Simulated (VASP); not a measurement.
The cell holds one BaTe (rock salt) (110) slab, with vacuum along c, ions free to move until forces fall under 0.03 eV/Å, no reconstruction beyond this cell, dipole correction on. Ionisation potential and electron affinity count from the cell's own band edges, surface states included.

Input:

```xyz
12
Lattice="5.0126 0.0000 0.0000 0.0000 7.0889 0.0000 0.0000 0.0000 30.2283" Properties=species:S:1:pos:R:3 pbc="T T T"
Ba     0.0000     0.0000     9.0236
Ba     2.5063     3.5444    11.2297
Ba     0.0000     0.0000    13.9087
Ba     2.5063     3.5444    16.3195
Ba     0.0000     0.0000    18.9986
Ba     2.5063     3.5444    21.2047
Te     2.5063     0.0000    11.3067
Te     0.0000     3.5444     8.8583
Te     2.5063     0.0000    16.3524
Te     0.0000     3.5444    13.8759
Te     2.5063     0.0000    21.3699
Te     0.0000     3.5444    18.9216
```

All values below come from PBE GGA, VASP's PBE PAW potentials (set 64) (plane waves; VASP 6.6.1). Settings: 400 eV cut-off, 4×3×1 Γ-centred mesh, Gaussian smearing of 0.050 eV, potentials Ba_sv Te.

Slab and bulk use different k-meshes, so the surface energy is good to a few per cent at best.

```
Quantity                  Value
--------------------  ---------
surface energy        0.50 J/m²
ionisation potential    3.95 eV
electron affinity       2.52 eV
```

The cell is a thin slab with vacuum, built from BaTe (rock salt): (110) face.
